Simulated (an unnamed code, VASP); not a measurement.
**MnF2 (1T-MnF2, 1 layer) in two plane-wave programs**

Aim: how closely do two programs agree when they are given the same cell, functional and k mesh? Of the first pair: The structure shown is the start of the unnamed-code relaxation below; VASP solves that cell, so the two are compared at the walk's first step.

Program: the unnamed code. Level of theory: plane waves, with VASP 6.6.1 beside it; PBE. Results are calculated unless marked as measured.

### 1. The starting structure

The cell holds 3 atoms: 2 F and 1 Mn. Cell: a = 2.659 Å, b = 2.659 Å, c = 19.275 Å, α = 90.0°, β = 90.0°, γ = 120.0°. Vacuum lies along c.

### 2. The unnamed code: relaxation, PBE

The unnamed code runs on its default PAW (the set named soft_2) files.

The two programs are compared at the cell with which this relaxation starts, whose forces are those of its first step.

input.yaml

```yaml
crystal:
  lattice:
    - [2.658653, 0.0, 0.0]
    - [-1.3293265, 2.3024610378, 0.0]
    - [0.0, 0.0, 19.2749637288]
  atoms:
    - { symbol: F, position: [0.6666666667, 0.3333333333, 0.4409865627] }
    - { symbol: Mn, position: [0.0, 0.0, 0.5], spin: 4.0 }
    - { symbol: F, position: [0.3333333333, 0.6666666667, 0.5590134373] }
magnetization:
  spin_polarized: true
kpoints:
  mp_grid: { grid: [12, 12, 1] }
hamiltonian:
  xc: pbe
scf:
  occupations: { method: fermi_dirac, width: 0.05 }
  convergence: { dr2_threshold: 1.0e-08 }
efield:
  axis: 3
  dipole_correction: true
  ramp_position: 0.97
  ramp_width: 0.04
relax:
  f_tol: 0.01
  cell: { fix: [c, alpha, beta] }
output:
  write_potential: true
  write_density: true
  volumetric_format: npy
```

On the command line:

```bash
> dft run input.yaml --threads 4 --pin off --max-ram 8192MiB --backend cpu --events-out ev --progress --plain --runs-dir out
```

Numbers of over 12 decimals in the logs are rounded to 6 here.

Output:

```text
Warning: relax.cell: scf.convergence.dr2_threshold = 1e-8 eV is looser than the 3e-10 eV advised for a relaxation that steers and ends on the stress (1e-10 eV for each atom of the cell: 3). What an SCF threshold leaves in a stress goes as its square root, and in the free energy as the threshold itself, and one threshold admits the most on a small cell: [figures from the program's tests cut] Set scf.convergence.dr2_threshold to 3e-10 eV or tighter. The threshold is an SCF's pass mark: one that does not reach it within its budget of iterations ends unconverged, or closes short of it on a stop that the run arms, and scf.convergence.dr2_threshold's page says what that costs each kind of run
Engine: dft, aarch64-unknown-linux-gnu
Pseudopotentials: kind: paw
Pseudopotential: F, paw, valence charge 7, recommended cutoff 420 eV (normal), F.paw
Pseudopotential: Mn, paw, valence charge 15, recommended cutoff 420 eV (normal), Mn.paw
Functional definition: PBE
  parameter kappa = 0.804
  parameter beta = 0.066725
  exchange = pbe_x(kappa = kappa, mu = beta*pi^2/3)
  correlation = pbe_c(beta = beta)
Crystal: 3 atoms, lattice volume = 117.991 Å³
Basis set: ecut = 420 eV, 2375 PW (Γ), exchange–correlation on 36×36×270 points (8 copies of the dense FFT grid, shifted against one another)
Bands: 21, of which v1, the nominal top of the filled ones, is band 15 counted from 1 (14 counted from 0)
Symmetry: 6 space group operations
k-points: 19 of 144 (time reversal used)
Non-local potential: F, projectors of the file, l = 0: 2, l = 1: 2, l = 2: 1
Non-local potential: Mn, projectors of the file, l = 0: 3, l = 1: 2, l = 2: 3, l = 3: 1
PAW form: soft (Blöchl's): semilocal exchange-correlation on the pseudo side does not see the compensation charge
PAW one-centre angular grid: F, 110 points (default); XC on 64 Gauss nodes
PAW one-centre angular grid: Mn, 590 points (default); XC on 64 Gauss nodes
Initial density: superposition of atomic densities (neutral atoms: chi_scale 0, normalization atom)
Starting moments: Σ|m| = 4 μB on 1 of 3 sites
Initial wavefunctions: pseudopotential atomic-orbital guess
Functional: x = pbe(κ = 0.804, μ = 0.219515), c = pbe(β = 0.066725)
SCF iter   1: F=—  HF=-5513.157090 eV  |F-HF|=—  |Δ(HF+E_count)|=         —  Δρ=3.93e-2 (↑3.93e-2 ↓2.52e-2)  dr2=2.86e0  dr2_m=2.52e-1  M=4.215 μB ∫|m|=4.216 μB  β_m=1.00  ethr=3.10e-3  p=-0.000 e·Å  D=-1.16e-6 V/Å  ΔV_dip=0.00 eV  dr2_dipole=3.15e-9  V_vac-E_F(+/−)=5.26/5.26 eV  ⟨swp⟩=8.8  Hψ=4807  notcnv=0
Mixer restart at iter 1: flushing history
efield: sawtooth ramp at fractional position 0.9700 (set: `efield.ramp_position`, or a place that a band, a saddle search or an elastic batch's reference lends), width 0.0400; the density the first Hamiltonian is built on has a dipole p = -0.000 e·Å; the dipole correction subtracts the counter field D = -1.16e-6 V/Å, which shifts the + side's vacuum level by +0.00 eV against the − side's; the planar-averaged density in the ramp window peaks in size at 8.9e-7 e/Å³
preconditioner: auto → LDOS  [metal: Δε(μ)=0.019 eV  Ē_g=16.992 eV  σ=0.050 eV  W_gap=0.09  n_scr=12 (ndim 8)  ℏωp=15.7 eV  f_vac=0.737  D(μ)=5.05/eV (n_scr^D=34)]
spin=Collinear: LDOS preconditioning applied to the charge; magnetization (m = ρ↑ − ρ↓) channel mixes plain (no charge-response kernel on spin).
SCF iter   2: F=—  HF=-5513.667241 eV  |F-HF|=—  |Δ(HF+E_count)|=   5.10e-1  Δρ=2.21e-2 (↑2.21e-2 ↓1.81e-2)  dr2=1.49e0  dr2_m=2.35e-2  M=4.142 μB ∫|m|=4.143 μB  β_m=1.00  ethr=3.10e-3  p=-0.000 e·Å  D=-1.51e-5 V/Å  ΔV_dip=0.00 eV  dr2_dipole=1.28e-9  V_vac-E_F(+/−)=4.47/4.47 eV  ⟨swp⟩=3.7  Hψ=1959  notcnv=0  defer=58  κ⁻¹=1.0e0(r=1)
SCF iter   3: F=—  HF=-5514.146369 eV  |F-HF|=—  |Δ(HF+E_count)|=   4.79e-1  Δρ=1.71e-2 (↑1.71e-2 ↓1.49e-2)  dr2=1.03e0  dr2_m=3.66e-3  M=4.075 μB ∫|m|=4.075 μB  β_m=1.00  ethr=3.10e-3  p=0.000 e·Å  D=8.67e-6 V/Å  ΔV_dip=-0.00 eV  dr2_dipole=1.01e-8  V_vac-E_F(+/−)=4.01/4.01 eV  ⟨swp⟩=3.7  Hψ=1407  notcnv=0  defer=58  κ⁻¹=1.3e-1(r=2)
SCF iter   4: F=—  HF=-5514.172896 eV  |F-HF|=—  |Δ(HF+E_count)|=   2.65e-2  Δρ=1.33e-2 (↑1.33e-2 ↓1.31e-2)  dr2=7.26e-1  dr2_m=2.49e-4  M=4.036 μB ∫|m|=4.036 μB  β_m=1.00  ethr=3.10e-3  p=0.000 e·Å  D=5.69e-5 V/Å  ΔV_dip=-0.00 eV  dr2_dipole=2.31e-8  V_vac-E_F(+/−)=3.94/3.94 eV  ⟨swp⟩=2.2  Hψ=1119  notcnv=0  defer=57  κ⁻¹=1.4e-2(r=3)
[...]
SCF iter   5: F=—  HF=-5516.762917 eV  |F-HF|=—  |Δ(HF+E_count)|=   1.21e-5  Δρ=2.54e-6 (↑2.24e-6 ↓2.54e-6)  dr2=2.55e-8  dr2_m=2.89e-10  M=5.000 μB ∫|m|=5.001 μB  β_m=1.00  ethr=6.08e-10  p=0.000 e·Å  D=7.22e-7 V/Å  ΔV_dip=-0.00 eV  dr2_dipole=6.11e-17  V_vac-E_F(+/−)=4.57/4.57 eV  ⟨swp⟩=2.1  Hψ=1178  notcnv=0  defer=3  κ⁻¹=7.9e-4(r=4)
SCF iter   6: F=—  HF=-5516.762917 eV  |F-HF|=—  |Δ(HF+E_count)|=   8.84e-8  Δρ=1.33e-6 (↑1.33e-6 ↓1.13e-6)  dr2=5.46e-9  dr2_m=2.10e-10  M=5.000 μB ∫|m|=5.001 μB  β_m=1.00  ethr=8.79e-11  p=0.000 e·Å  D=7.16e-7 V/Å  ΔV_dip=-0.00 eV  dr2_dipole=3.28e-15  V_vac-E_F(+/−)=4.57/4.57 eV  ⟨swp⟩=2.1  Hψ=1146  notcnv=0  defer=3  κ⁻¹=7.5e-5(r=5)
iter 7 met the thresholds in force, and the SCF goes on: an eigenvalue changes by 1.50 meV, over its tolerance of 0.16 meV (output.eigenvalues, Limitations)
SCF iter   7: F=-5516.762917 eV  HF=-5516.762917 eV  |F-HF|=7.74e-9  |Δ(HF+E_count)|=   2.90e-7  Δρ=1.66e-7 (↑1.41e-7 ↓1.66e-7)  dr2=1.31e-10  dr2_m=9.26e-12  M=5.000 μB ∫|m|=5.001 μB  β_m=1.00  ethr=1.88e-11  p=0.000 e·Å  D=6.61e-7 V/Å  ΔV_dip=-0.00 eV  dr2_dipole=1.14e-14  V_vac-E_F(+/−)=4.57/4.57 eV  ⟨swp⟩=8.8  Hψ=4978  notcnv=0  κ⁻¹=2.5e-6(r=6)
iter 8 met the thresholds in force, and the SCF goes on: an eigenvalue changes by 0.86 meV, over its tolerance of 0.16 meV (output.eigenvalues, Limitations)
SCF iter   8: F=-5516.762917 eV  HF=-5516.762917 eV  |F-HF|=4.58e-9  |Δ(HF+E_count)|=   3.22e-9  Δρ=1.02e-7 (↑6.40e-8 ↓1.02e-7)  dr2=3.36e-11  dr2_m=1.86e-12  M=5.000 μB ∫|m|=5.001 μB  β_m=1.00  ethr=1.00e-12  p=0.000 e·Å  D=7.03e-7 V/Å  ΔV_dip=-0.00 eV  dr2_dipole=3.71e-18  V_vac-E_F(+/−)=4.57/4.57 eV  ⟨swp⟩=5.1  Hψ=3607  notcnv=0
Mixer restart at iter 8: flushing history
SCF iter   9: F=-5516.762917 eV  HF=-5516.762917 eV  |F-HF|=1.91e-11  |Δ(HF+E_count)|=   4.60e-9  Δρ=6.11e-8 (↑3.10e-8 ↓6.11e-8)  dr2=3.60e-12  dr2_m=3.33e-12  M=5.000 μB ∫|m|=5.001 μB  ethr=1.00e-12  p=0.000 e·Å  D=6.97e-7 V/Å  ΔV_dip=-0.00 eV  dr2_dipole=2.59e-16  V_vac-E_F(+/−)=4.57/4.57 eV  ⟨swp⟩=5.3  Hψ=3863  notcnv=0
SCF 14 converged in 9 iterations: F = -5516.762917 eV  dr2 = 3.60e-12
relax step  14: F+E_penalty+E_count = -5516.76291723 eV  Δ(F+E_penalty+E_count) = -6.376e-3 eV  max|allowed force component| = 9.300e-4 eV/Å  Δτ_max = 0.0000 Å  P = +0.019 GPa  Ω = 186.215 Å³  fix = [c, alpha, beta]  reactions: c +0.001 GPa  stress off target by 2.82e-2 GPa on what of the cell is left free  SCF on the basis re-selected at this cell (its energy is not comparable with the rows above)  (9 SCF iters)
basis re-selected at this cell: Δ(F+E_penalty+E_count) = -6.376e-3 eV, ΔP = +0.014 GPa vs the last step (what re-selecting the basis moved, of the pressure what is left beyond the Pulay correction that the steps carried, after the strain that the cell walked since its last selection, with what the two solves' SCF thresholds leave and, on support functions, any second-order correction that the steps lacked; it is no m [...]
WARN: The output density's exchange-correlation potential varies sharply where the density is thin. Do not read a vacuum level from v_tot or v_xc, or from such a field of the output density. On a cell that repeats whose density bears no net charge and no dipole along the vacuum's axis use v_es (v_loc + v_h of the components); under efield.dipole_correction with no amplitude use v_es + v_field, which holds any externa [...]
SCF converged after 9 iterations
Stability not checked: this state was not tested for a lower state beside it, because the mixer in use, unlike msr1, does not test its closes by its own steps (another_mixer; see scf.mixing.algorithm and scf.lower_state_search)
an eigenvalue changed by more than its tolerance at an iteration that met the thresholds in force, so the SCF went on 2 times, its first undamped step at iteration 8: the last check found none over its tolerance
Magnetization: 5.0000 μB (17.0000 up, 12.0000 down)
Absolute magnetization: 5.0006 μB (∫|ρ↑−ρ↓|, with the PAW one-centre terms)
Spin contamination: 0.0034 ħ² per cell (⟨S²⟩ above its minimum at these occupations)
Per-site moments (μB) at R_I (Å): [(0.103099, 0.888899), (4.224832, 0.888899), (0.103099, 0.888899)]
Free energy (F): -5516.762917 eV
Harris-Foulkes:  -5516.762917 eV  (|F-HF|=1.91e-11)
Internal energy: -5516.762917 eV  (E = F + TS)
E sigma→0 (E₀):  -5516.762917 eV
Fermi energy:    -1.950742 eV
Dipole field:    D = 0.000001 V/Å  (p = 0.000001 e·Å, saw-weighted, corrected)
Work function:   Φ+ = 4.5664 eV   Φ− = 4.5664 eV
Levels:          The Fermi level and band energies are counted from a zero that moves with the ramp; work functions are not
--- Per-component energies (eV) ---
  E_band       = -691.036268
  E_kinetic    = 710.057151
  E_local      = -21963.738456  (includes V_loc(G=0)·N_el)
  E_nonlocal   = 403.641689
  E_hartree    = 10474.197123
  E_xc         = -268.898423
  E_vxc        = -344.071722  (∫ρ·V_xc dr)
  E_paw        = -1710.630118  (= ΣΔE_a)
  E_vpaw       = -445.323236  (= ΣTr[D̂ρ^β])
  E_aug_tail   = 0.004080  (compensation charges beyond the density's cutoff)
  E_efield     = 0.000000  (sawtooth field / dipole correction)
  E_vefield    = -0.000004  (∫n·V_field dr)
  E_ewald      = 6838.604038
  E_smearing   = -0.000000  (= −TS)
  E_closure    = 0.000000  (closes the sum)
  Σ components = -5516.762917   (vs F -5516.762917, Δ=0.00e0)
--- Forces (eV/Å), atoms counted from 1 ---
  atom   1  F      0.00000000    -0.00000000    -0.00092997
  atom   2  Mn     0.00000000     0.00000000     0.00000031
  atom   3  F      0.00000000     0.00000000     0.00092966
  max |Σ_I F_I| component: 3.35e-9 eV/Å
--- Stress (GPa, compression-positive) ---
        0.028154       0.000000      -0.000000
        0.000000       0.028154      -0.000000
        0.000000       0.000000       0.001376
  P = ⅓ Tr σ = 0.0192 GPa (0.192 kbar)
--- Band table (eV; the first three rows and the last of 38) ---
  k-point 0 ↑: bands = [... 11 lower, -7.3374, -4.9978, -4.9978, -4.4710, -3.1279, -3.1279, -0.8066, 1.4489, ... 2 higher]
  k-point 1 ↑: bands = [... 11 lower, -7.3015, -4.9669, -4.9543, -4.4810, -3.2173, -3.1511, -0.5968, 1.5980, ... 2 higher]
  k-point 2 ↑: bands = [... 11 lower, -7.2290, -4.9062, -4.8529, -4.5235, -3.4312, -3.2077, -0.0105, 2.0112, ... 2 higher]
  k-point 18 ↓: bands = [... 11 lower, -7.3834, -0.5642, -0.2960, -0.2960, 0.4316, 0.4316, 5.9985, 6.4980, ... 2 higher]
--- Relaxed structure (11 steps of the walk, 11 accepted, 3 SCFs on fresh bases) ---
  F+E_penalty+E_count = -5516.76291723 eV   max|allowed force component| = 9.300e-4 eV/Å   (the final SCF, on the basis selected at the relaxed cell)
  cell:  # Å, volume = 186.2146 Å³
    - [3.339987, 5.0428814849535775e-17, 0]
    - [-1.669993, 2.892513, 0]
    - [0, 0, 19.2749637288]
  atoms:
    - { symbol: F, position: [0.666667, 0.333333, 0.450100] }
    - { symbol: Mn, position: [0, 0, 0.500000] }
    - { symbol: F, position: [0.333333, 0.666667, 0.549900] }
```

Run time: 41 s. Hardware: 4 threads of Arm Neoverse V2, shared host; peak memory 0.53 GiB.

(Continued in part 2 of 2.)

[Lines on the potential files, build, host, timing and source positions are cut from VASP's logs without a mark.]

[Logs are printed without paths, hosts, clocks, repeated set-up lines and the standing remarks that a program may print on its own settings, such as how far it seeks lower states.]

[Hosts, paths, dates, database ids (printed as entryN), source tags and the programs' standing remarks are cut or masked in the printed files.]

[VASP runs that did not converge can be left out without a line of their own.]
